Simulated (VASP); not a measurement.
Here is the system:

```yaml
crystal:
  lattice:
    - [3.94635, 0.00000, 0.00000]
    - [-1.97318, 3.41764, 0.00000]
    - [0.00000, 0.00000, 7.74206]
  atoms:
    - { symbol: Ce, position: [0.66667, 0.33333, 0.75000] }
    - { symbol: Ce, position: [0.33333, 0.66667, 0.25000] }
    - { symbol: H, position: [0.66667, 0.33333, 0.25000] }
    - { symbol: H, position: [0.33333, 0.66667, 0.75000] }
    - { symbol: Se, position: [0.00000, 0.00000, 0.00000] }
    - { symbol: Se, position: [0.00000, 0.00000, 0.50000] }
```

Level of theory: PBEsol GGA, VASP's PBE PAW potentials (set 64) (plane waves; VASP). Settings: 400 eV cut-off, Gaussian smearing of 0.050 eV, potentials Ce H Se.

The run has a spin-polarised start. Other spin orders were not tried in this run.

Task: Give the spin-up energies of bands 11 to 23 at the high-symmetry points, in eV from the Fermi level.

Result: 
| band | Γ | M | K | A | L | H |
|---|---|---|---|---|---|---|
| 11 | -6.77 | -6.10 | -4.74 | -5.72 | -5.28 | -5.08 |
| 12 | -4.35 | -4.71 | -4.74 | -5.72 | -5.28 | -5.08 |
| 13 | -3.10 | -4.25 | -4.36 | -3.01 | -4.43 | -4.25 |
| 14 | -3.10 | -4.15 | -4.36 | -3.01 | -4.43 | -4.25 |
| 15 | -2.84 | -3.81 | -4.20 | -3.01 | -3.29 | -3.99 |
| 16 | -2.84 | -2.97 | -3.65 | -3.01 | -3.29 | -3.99 |
| 17 | -2.55 | -2.65 | -2.96 | -2.27 | -2.81 | -2.48 |
| 18 | -2.30 | -2.44 | -2.96 | -2.27 | -2.81 | -2.48 |
| 19 | -0.67 | -0.27 | -0.12 | -0.02 | -0.11 | -0.12 |
| 20 | 0.12 | -0.23 | -0.06 | -0.02 | -0.11 | -0.12 |
| 21 | 0.12 | 0.00 | -0.06 | 0.15 | 0.02 | 0.05 |
| 22 | 0.12 | 0.04 | 0.13 | 0.15 | 0.02 | 0.05 |
| 23 | 0.12 | 0.26 | 0.13 | 0.15 | 0.24 | 0.18 |

Task: Give the spin-down energies of bands 11 to 23 at the high-symmetry points, in eV from the Fermi level.

Result: 
```csv
band,Γ,M,K,A,L,H
11,-6.66,-6.01,-4.66,-5.62,-5.20,-5.01
12,-4.28,-4.64,-4.66,-5.62,-5.20,-5.01
13,-3.05,-4.16,-4.29,-2.95,-4.34,-4.16
14,-3.05,-4.05,-4.29,-2.95,-4.34,-4.16
15,-2.79,-3.77,-4.09,-2.95,-3.24,-3.90
16,-2.79,-2.91,-3.60,-2.95,-3.24,-3.90
17,-2.47,-2.59,-2.89,-2.18,-2.73,-2.41
18,-2.20,-2.35,-2.89,-2.18,-2.73,-2.41
19,-0.36,0.13,0.44,0.40,0.41,0.47
20,0.56,0.29,0.57,0.40,0.41,0.47
21,0.56,0.65,0.57,0.61,0.66,0.63
22,0.62,0.68,0.62,0.61,0.66,0.63
23,0.62,0.78,0.62,0.61,0.79,0.71
```

It has no gap at this level: it comes out as a metal or semimetal.

The structure comes from a computed database's CeHSe entry (P6_3/mmc); how it stands against other phases isn't given here. It was relaxed first, which changed the volume by -8 %.
